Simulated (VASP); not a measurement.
These are LDA (Ceperley-Alder, Perdew-Zunger), VASP's LDA PAW potentials (set 64) (plane waves; VASP 6.6.1) values and carry that method's errors.

The input files of a VASP run:

File KPOINTS:
```
Automatic mesh
0
Gamma
7 7 10
0 0 0
```

POSCAR:
```
FeCl4
1
    3.4347891092    -4.3597749737     0.0000000000
    3.4347891092     4.3597749737     0.0000000000
    0.0000000000     0.0000000000     3.2890522126
Fe Cl
1 4
Direct
  0.5000000000   0.5000000000   0.5000000000
  0.7451030730   0.2548969270   0.5000000000
  0.2548969270   0.7451030730   0.5000000000
  0.2812879051   0.2812879051   0.0000000000
  0.7187120949   0.7187120949   0.0000000000
```

### INCAR
```
# general
SYSTEM   =  FeCl4
PREC     =  Accurate
ENCUT    =  400
LREAL    =  .FALSE.
LASPH    =  .TRUE.

# electronic loop
EDIFF    =  1E-7
NELM     =  100
ALGO     =  Normal
LMAXMIX  =  4

# smearing
ISMEAR   =  -5

# spin
ISPIN    =  2

# ions
ISIF     =  2

# output
LWAVE    =  .FALSE.
LCHARG   =  .TRUE.
LORBIT   =  11
NEDOS    =  601

# other
LEFG     =  .TRUE.
```

POTCAR, in this order: Fe Cl (LDA.64 set). Program: vasp_std. The INCAR's line for the spin-polarised start is left out here.

Q: What will the output report for the number of irreducible k-points (NKPTS), number of bands (NBANDS), largest plane-wave count, number of space-group operations, FFT grid (NGX, NGY, NGZ)?

A: 
- number of irreducible k-points (NKPTS) = 96
- number of bands (NBANDS) = 23
- largest plane-wave count = 1812
- number of space-group operations = 8
- FFT grid (NGX, NGY, NGZ) = 36 × 36 × 24

The structure comes from a computed database's FeCl4 entry (Cmmm); how it stands against other phases isn't given here. It was relaxed first, which changed the volume by -20 %.
